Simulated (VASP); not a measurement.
# GaS monolayer and its bilayer

Aim: relax GaS monolayer, place its levels against the vacuum, then find how two sheets stack and bind.

Method: r2SCAN with rVV10; plane waves and PAW (Ga, S), in the first sound run; inputs show where later runs differ, in VASP 6.6.1.

## (1) Set-up

The cell holds 4 atoms: 2 Ga and 2 S. Cell: a = 3.640 Å, b = 3.640 Å, c = 22.000 Å, α = 90.0°, β = 90.0°, γ = 120.0°. Vacuum lies along c.

Structure file:

```cif
data_structure
_symmetry_space_group_name_H-M 'P 1'
_symmetry_Int_Tables_number 1
_cell_length_a 3.6400
_cell_length_b 3.6400
_cell_length_c 22.0000
_cell_angle_alpha 90.000
_cell_angle_beta 90.000
_cell_angle_gamma 120.000
_cell_volume 252.44
loop_
_atom_site_label
_atom_site_type_symbol
_atom_site_fract_x
_atom_site_fract_y
_atom_site_fract_z
_atom_site_occupancy
Ga1 Ga 0.33333 0.66667 0.44386 1
Ga2 Ga 0.33333 0.66667 0.55614 1
S3 S 0.66667 0.33333 0.39432 1
S4 S 0.66667 0.33333 0.60568 1
```

## (2) Relaxing the monolayer

The sheet's cell relaxes in its plane with the atoms, while the vacuum is kept.

INCAR

```
SYSTEM = GaS
PREC = Normal
ENCUT = 350
EDIFF = 1E-06
NELM = 120
ISMEAR = 0
SIGMA = 0.03
LREAL = .FALSE.
ALGO = Normal
METAGGA = R2SCAN
LUSE_VDW = .TRUE.
IVDW_NL = 2
BPARAM = 11.95
CPARAM = 0.0093
LASPH = .TRUE.
NBANDS = 15
LORBIT = 11
LWAVE = .FALSE.
LCHARG = .FALSE.
KPAR = 4
IBRION = 2
NSW = 50
ISIF = 3
EDIFFG = -0.015
POTIM = 0.4
IDIPOL = 3
LDIPOL = .TRUE.
DIPOL = 0.5 0.5 0.5
LATTICE_CONSTRAINTS = .TRUE. .TRUE. .FALSE.
```

POSCAR

```
GaS
1.0
    3.6400000000      0.0000000000      0.0000000000
   -1.8200000000      3.1523324698      0.0000000000
    0.0000000000      0.0000000000     22.0000000000
Ga S
2 2
Direct
    0.3333333333      0.6666666667      0.4438636364
    0.3333333333      0.6666666667      0.5561363636
    0.6666666667      0.3333333333      0.3943181818
    0.6666666667      0.3333333333      0.6056818182
```

KPOINTS

```
Automatic mesh
0
Gamma
12 12 1
0 0 0
```

Potentials, in the order of the species: Ga and S (PBE family, release 64).

Started as:

```console
mpirun -np 4 vasp_std
```

What it wrote:

```text
[banner, memory and clock lines left out]
running    4 mpi-ranks, on    1 nodes
 distrk:  each k-point on    1 cores,    4 groups
 distr:  one band on    1 cores,    1 groups

 POSCAR found type information on POSCAR GaS
 POSCAR found :  2 types and       4 ions
|                                                                             |
|               ----> ADVICE to this user running VASP <----                  |
|                                                                             |
|     You have switched on vdW-DFT.                                           |
|     This routine was written and supplied by Jiri Klimes. We recommend      |
|     that you carefully read and cite the following publications:            |
|       J. Klimes, D.R. Bowler, A. Michelides                                 |
|          J. Phys.: Cond Matt. 22 022201 (2010)                              |
|       J. Klimes, D.R. Bowler, A. Michelides                                 |
|          Phys. Rev. B. 83, 195131 (2011)                                    |
|     and references therein.                                                 |
|                                                                             |

|                                                                             |
|               ----> ADVICE to this user running VASP <----                  |
|                                                                             |
|     You enforced a specific xc type in the INCAR file but a different       |
|     [... a line on the potential file left out ...]
|     I HOPE YOU KNOW WHAT YOU ARE DOING!                                     |
|                                                                             |

 LDA part: xc-table for (None), standard interpolation
 POSCAR, INCAR and KPOINTS ok, starting setup
 FFT: planning ... GRIDC
 FFT: planning ... GRID_SOFT
 FFT: planning ... GRID
 WAVECAR not read
 entering main loop
       N       E                     dE             d eps       ncg     rms          rms(c)
Total rVV10 correction in eV:      0.5447817    23.5777974
Total rVV10 correction in eV:      0.5447817    23.5777974
Total rVV10 correction in eV:      0.5447817    23.5777974
Total rVV10 correction in eV:      0.5447817    23.5777974
DAV:   1     0.826562763026E+02    0.82656E+02   -0.48342E+03   570   0.634E+02
DAV:   2    -0.302164187246E+02   -0.11287E+03   -0.10674E+03   849   0.146E+02
DAV:   3    -0.440992455159E+02   -0.13883E+02   -0.13744E+02   773   0.597E+01
DAV:   4    -0.444714691099E+02   -0.37222E+00   -0.37157E+00   782   0.118E+01
DAV:   5    -0.444814304658E+02   -0.99614E-02   -0.99598E-02   795   0.194E+00    0.901E+00
Total rVV10 correction in eV:      0.5565133    23.5779928
Total rVV10 correction in eV:      0.5565133    23.5779928
Total rVV10 correction in eV:      0.5565133    23.5779928
Total rVV10 correction in eV:      0.5565133    23.5779928
DAV:   6    -0.413637511011E+02    0.31177E+01   -0.11346E+00   724   0.675E+00    0.718E+00
Total rVV10 correction in eV:      0.5738569    23.5784723
Total rVV10 correction in eV:      0.5738569    23.5784723
Total rVV10 correction in eV:      0.5738569    23.5784723
Total rVV10 correction in eV:      0.5738569    23.5784723
DAV:   7    -0.413914316172E+02   -0.27681E-01   -0.46986E-01   773   0.382E+00    0.847E-01
Total rVV10 correction in eV:      0.5718844    23.5784538
Total rVV10 correction in eV:      0.5718844    23.5784538
Total rVV10 correction in eV:      0.5718844    23.5784538
Total rVV10 correction in eV:      0.5718844    23.5784538
DAV:   8    -0.413801525010E+02    0.11279E-01   -0.47605E-02   689   0.132E+00    0.856E-01
Total rVV10 correction in eV:      0.5741518    23.5784245
Total rVV10 correction in eV:      0.5741518    23.5784245
Total rVV10 correction in eV:      0.5741518    23.5784245
Total rVV10 correction in eV:      0.5741518    23.5784245
DAV:   9    -0.413824127381E+02   -0.22602E-02   -0.48380E-03   724   0.446E-01    0.116E-01
Total rVV10 correction in eV:      0.5752390    23.5783397
Total rVV10 correction in eV:      0.5752390    23.5783397
Total rVV10 correction in eV:      0.5752390    23.5783397
Total rVV10 correction in eV:      0.5752390    23.5783397
DAV:  10    -0.413831095333E+02   -0.69680E-03   -0.48098E-04   682   0.159E-01    0.591E-02
Total rVV10 correction in eV:      0.5759556    23.5782303
Total rVV10 correction in eV:      0.5759556    23.5782303
Total rVV10 correction in eV:      0.5759556    23.5782303
Total rVV10 correction in eV:      0.5759556    23.5782303
DAV:  11    -0.413837560244E+02   -0.64649E-03   -0.32944E-04   696   0.121E-01    0.491E-02
Total rVV10 correction in eV:      0.5763115    23.5781888
Total rVV10 correction in eV:      0.5763115    23.5781888
Total rVV10 correction in eV:      0.5763115    23.5781888
Total rVV10 correction in eV:      0.5763115    23.5781888
DAV:  12    -0.413838591611E+02   -0.10314E-03   -0.24529E-05   745   0.375E-02    0.341E-02
Total rVV10 correction in eV:      0.5768584    23.5779911
Total rVV10 correction in eV:      0.5768584    23.5779911
Total rVV10 correction in eV:      0.5768584    23.5779911
Total rVV10 correction in eV:      0.5768584    23.5779911
DAV:  13    -0.413841375494E+02   -0.27839E-03   -0.10332E-04   696   0.608E-02    0.167E-02
Total rVV10 correction in eV:      0.5769010    23.5779508
Total rVV10 correction in eV:      0.5769010    23.5779508
Total rVV10 correction in eV:      0.5769010    23.5779508
Total rVV10 correction in eV:      0.5769010    23.5779508
DAV:  14    -0.413841977384E+02   -0.60189E-04   -0.53270E-06   801   0.167E-02    0.107E-02
Total rVV10 correction in eV:      0.5770070    23.5778744
Total rVV10 correction in eV:      0.5770070    23.5778744
Total rVV10 correction in eV:      0.5770070    23.5778744
Total rVV10 correction in eV:      0.5770070    23.5778744
DAV:  15    -0.413843203953E+02   -0.12266E-03   -0.85985E-06   738   0.156E-02    0.897E-03
Total rVV10 correction in eV:      0.5771236    23.5777854
Total rVV10 correction in eV:      0.5771236    23.5777854
Total rVV10 correction in eV:      0.5771236    23.5777854
Total rVV10 correction in eV:      0.5771236    23.5777854
DAV:  16    -0.413844945779E+02   -0.17418E-03   -0.31646E-05   724   0.249E-02    0.805E-03
Total rVV10 correction in eV:      0.5771374    23.5777847
Total rVV10 correction in eV:      0.5771374    23.5777847
Total rVV10 correction in eV:      0.5771374    23.5777847
Total rVV10 correction in eV:      0.5771374    23.5777847
DAV:  17    -0.413845058115E+02   -0.11234E-04   -0.19810E-06   737   0.807E-03    0.406E-03
Total rVV10 correction in eV:      0.5771096    23.5777865
[...]
Total rVV10 correction in eV:      0.5756035    23.5777961
DAV:   1    -0.414562849159E+02   -0.71752E-01   -0.21436E+00   598   0.863E+00    0.169E+00
Total rVV10 correction in eV:      0.5709247    23.5784303
Total rVV10 correction in eV:      0.5709247    23.5784303
Total rVV10 correction in eV:      0.5709247    23.5784303
Total rVV10 correction in eV:      0.5709247    23.5784303
DAV:   2    -0.414194298712E+02    0.36855E-01   -0.14638E-01   794   0.268E+00    0.925E-01
Total rVV10 correction in eV:      0.5688922    23.5783531
Total rVV10 correction in eV:      0.5688922    23.5783531
Total rVV10 correction in eV:      0.5688922    23.5783531
Total rVV10 correction in eV:      0.5688922    23.5783531
DAV:   3    -0.414142047423E+02    0.52251E-02   -0.33919E-02   710   0.946E-01    0.314E-01
Total rVV10 correction in eV:      0.5683118    23.5781865
Total rVV10 correction in eV:      0.5683118    23.5781865
Total rVV10 correction in eV:      0.5683118    23.5781865
Total rVV10 correction in eV:      0.5683118    23.5781865
DAV:   4    -0.414132422192E+02    0.96252E-03   -0.15994E-03   745   0.295E-01    0.134E-01
Total rVV10 correction in eV:      0.5676032    23.5781187
Total rVV10 correction in eV:      0.5676032    23.5781187
Total rVV10 correction in eV:      0.5676032    23.5781187
Total rVV10 correction in eV:      0.5676032    23.5781187
DAV:   5    -0.414129649826E+02    0.27724E-03   -0.74247E-04   780   0.177E-01    0.106E-01
Total rVV10 correction in eV:      0.5675969    23.5780872
Total rVV10 correction in eV:      0.5675969    23.5780872
Total rVV10 correction in eV:      0.5675969    23.5780872
Total rVV10 correction in eV:      0.5675969    23.5780872
DAV:   6    -0.414129963965E+02   -0.31414E-04   -0.62325E-05   752   0.477E-02    0.325E-02
Total rVV10 correction in eV:      0.5673789    23.5780254
Total rVV10 correction in eV:      0.5673789    23.5780254
Total rVV10 correction in eV:      0.5673789    23.5780254
Total rVV10 correction in eV:      0.5673789    23.5780254
DAV:   7    -0.414129899511E+02    0.64453E-05   -0.57857E-05   668   0.512E-02    0.721E-03
Total rVV10 correction in eV:      0.5674006    23.5780016
Total rVV10 correction in eV:      0.5674006    23.5780016
Total rVV10 correction in eV:      0.5674006    23.5780016
Total rVV10 correction in eV:      0.5674006    23.5780016
DAV:   8    -0.414130042673E+02   -0.14316E-04   -0.48433E-06   640   0.140E-02    0.517E-03
Total rVV10 correction in eV:      0.5674506    23.5779208
Total rVV10 correction in eV:      0.5674506    23.5779208
Total rVV10 correction in eV:      0.5674506    23.5779208
Total rVV10 correction in eV:      0.5674506    23.5779208
DAV:   9    -0.414130396824E+02   -0.35415E-04   -0.53418E-06   682   0.130E-02    0.271E-03
Total rVV10 correction in eV:      0.5674628    23.5778998
Total rVV10 correction in eV:      0.5674628    23.5778998
Total rVV10 correction in eV:      0.5674628    23.5778998
Total rVV10 correction in eV:      0.5674628    23.5778998
DAV:  10    -0.414130522533E+02   -0.12571E-04   -0.62498E-07   656   0.575E-03    0.236E-03
Total rVV10 correction in eV:      0.5675033    23.5778330
Total rVV10 correction in eV:      0.5675033    23.5778330
Total rVV10 correction in eV:      0.5675033    23.5778330
Total rVV10 correction in eV:      0.5675033    23.5778330
DAV:  11    -0.414130812454E+02   -0.28992E-04   -0.47594E-06   696   0.114E-02    0.644E-04
Total rVV10 correction in eV:      0.5675094    23.5778156
Total rVV10 correction in eV:      0.5675094    23.5778156
Total rVV10 correction in eV:      0.5675094    23.5778156
Total rVV10 correction in eV:      0.5675094    23.5778156
DAV:  12    -0.414130885125E+02   -0.72671E-05   -0.49440E-07   649   0.491E-03    0.399E-04
Total rVV10 correction in eV:      0.5675093    23.5777992
Total rVV10 correction in eV:      0.5675093    23.5777992
Total rVV10 correction in eV:      0.5675093    23.5777992
Total rVV10 correction in eV:      0.5675093    23.5777992
DAV:  13    -0.414130948495E+02   -0.63370E-05   -0.52993E-07   558   0.439E-03    0.304E-04
Total rVV10 correction in eV:      0.5675089    23.5777948
Total rVV10 correction in eV:      0.5675089    23.5777948
Total rVV10 correction in eV:      0.5675089    23.5777948
Total rVV10 correction in eV:      0.5675089    23.5777948
DAV:  14    -0.414130956892E+02   -0.83975E-06   -0.15312E-07   642   0.320E-03
Total rVV10 correction in eV:      0.5675062    23.5777938
Total rVV10 correction in eV:      0.5675062    23.5777938
Total rVV10 correction in eV:      0.5675062    23.5777938
Total rVV10 correction in eV:      0.5675062    23.5777938
Total rVV10 correction in eV:      0.5675077    23.5777929
Total rVV10 correction in eV:      0.5675077    23.5777929
Total rVV10 correction in eV:      0.5675077    23.5777929
Total rVV10 correction in eV:      0.5675077    23.5777929
   2 F= -.41413096E+02 E0= -.41413096E+02  d E =-.285620E-01
[... from here on, the cycles between the ionic steps are left out ...]
   3 F= -.41414757E+02 E0= -.41414757E+02  d E =-.302232E-01
   4 F= -.41418791E+02 E0= -.41418791E+02  d E =-.403383E-02
   5 F= -.41419266E+02 E0= -.41419266E+02  d E =-.450882E-02
   6 F= -.41419270E+02 E0= -.41419270E+02  d E =-.451304E-02
   7 F= -.41419563E+02 E0= -.41419563E+02  d E =-.293257E-03
   8 F= -.41420056E+02 E0= -.41420056E+02  d E =-.786227E-03
   9 F= -.41420095E+02 E0= -.41420095E+02  d E =-.825530E-03
  10 F= -.41420008E+02 E0= -.41420008E+02  d E =0.870847E-04
 trial-energy change:    0.000087  1 .order    0.000069   -0.000290    0.000428
 step:   0.7085(harm=  0.7774)  dis= 0.00054  next Energy=   -41.420148 (dE=-0.526E-04)
 bond charge predicted
       N       E                     dE             d eps       ncg     rms          rms(c)
Total rVV10 correction in eV:      0.5681896    23.5778023
Total rVV10 correction in eV:      0.5681896    23.5778023
Total rVV10 correction in eV:      0.5681896    23.5778023
Total rVV10 correction in eV:      0.5681896    23.5778023
DAV:   1    -0.414202946947E+02   -0.28646E-03   -0.79664E-03   570   0.508E-01    0.990E-02
Total rVV10 correction in eV:      0.5679159    23.5778262
Total rVV10 correction in eV:      0.5679159    23.5778262
Total rVV10 correction in eV:      0.5679159    23.5778262
Total rVV10 correction in eV:      0.5679159    23.5778262
DAV:   2    -0.414201768572E+02    0.11784E-03   -0.54041E-04   710   0.148E-01    0.475E-02
Total rVV10 correction in eV:      0.5677818    23.5778128
Total rVV10 correction in eV:      0.5677818    23.5778128
Total rVV10 correction in eV:      0.5677818    23.5778128
Total rVV10 correction in eV:      0.5677818    23.5778128
DAV:   3    -0.414201516884E+02    0.25169E-04   -0.13081E-04   682   0.621E-02    0.166E-02
Total rVV10 correction in eV:      0.5677553    23.5778062
Total rVV10 correction in eV:      0.5677553    23.5778062
Total rVV10 correction in eV:      0.5677553    23.5778062
Total rVV10 correction in eV:      0.5677553    23.5778062
DAV:   4    -0.414201479784E+02    0.37100E-05   -0.41299E-06   689   0.157E-02    0.116E-02
Total rVV10 correction in eV:      0.5677379    23.5778051
Total rVV10 correction in eV:      0.5677379    23.5778051
Total rVV10 correction in eV:      0.5677379    23.5778051
Total rVV10 correction in eV:      0.5677379    23.5778051
DAV:   5    -0.414201483042E+02   -0.32577E-06   -0.97579E-07   488   0.669E-03
Total rVV10 correction in eV:      0.5677002    23.5777951
Total rVV10 correction in eV:      0.5677002    23.5777951
Total rVV10 correction in eV:      0.5677002    23.5777951
Total rVV10 correction in eV:      0.5677002    23.5777951
Total rVV10 correction in eV:      0.5677057    23.5778028
Total rVV10 correction in eV:      0.5677057    23.5778028
Total rVV10 correction in eV:      0.5677057    23.5778028
Total rVV10 correction in eV:      0.5677057    23.5778028
  11 F= -.41420148E+02 E0= -.41420148E+02  d E =-.528504E-04
 curvature:  -0.55 expect dE=-0.118E-05 dE for cont linesearch -0.104E-07
 trial: gam= 0.03180 g(F)=  0.209E-05 g(S)=  0.605E-07 ort =-0.201E-05 (trialstep = 0.168E+01)
 search vector abs. value=  0.224E-05
 reached required accuracy - stopping structural energy minimisation
```

Elapsed: 6 min, on 4 MPI ranks of Intel Xeon 6975P-C (Granite Rapids), shared host; peak memory 1.4 GiB.

The logs omit lines about the potential files and the build; timing stands in the text.

(Part 1 of 9 ends here.)

[Lines on the potential files, build, host, timing and source positions are cut from VASP's logs without a mark.]

[Logs are printed without paths, hosts, clocks, repeated set-up lines and the standing remarks that a program may print on its own settings, such as how far it seeks lower states.]

[Hosts, paths, dates, database ids (printed as entryN), source tags and the programs' standing remarks are cut or masked in the printed files.]

[Runs that stopped without an error message from VASP are left out.]

[In band tables of VASP the shares of atoms and orbitals are scaled to a sum of 1 inside the atoms' spheres.]
